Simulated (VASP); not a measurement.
Here is the system:

```
CaF2
1.0
    0.00000     2.73300     2.69480
    2.79725     0.00000     2.69480
    2.79725     2.73300     0.00000
Ca F
1 2
Cartesian
  0.00000   0.00000   0.00000
  1.39862   1.36650   1.34740
  4.23996   4.09951   4.04220
```

Computed with PBE GGA, VASP's PBE PAW potentials (set 64) (plane waves; VASP). Run with 520 eV cut-off, 6×6×6 Γ-centred mesh, Gaussian smearing of 0.050 eV, potentials Ca_sv F.

Problem. Give the force on each atom (eV/Å).

Solution. 
```json
[
 {"atom": "Ca1", "Fx": "0.096", "Fy": "0.000", "Fz": "0.000"},
 {"atom": "F2", "Fx": "0.089", "Fy": "0.000", "Fz": "0.000"},
 {"atom": "F3", "Fx": "-0.184", "Fy": "0.000", "Fz": "0.000"}
]
```

Problem. Give the stress tensor in GPa (positive for a compressed cell).

Solution. 
```
-0.75   0.00   0.00
 0.00   1.92   0.41
 0.00   0.41   3.53
```
The pressure is its mean diagonal, 1.57 GPa.

The compound is CaF2 in the fluorite structure. The cell was not relaxed at this level, atoms are displaced from their ideal sites.
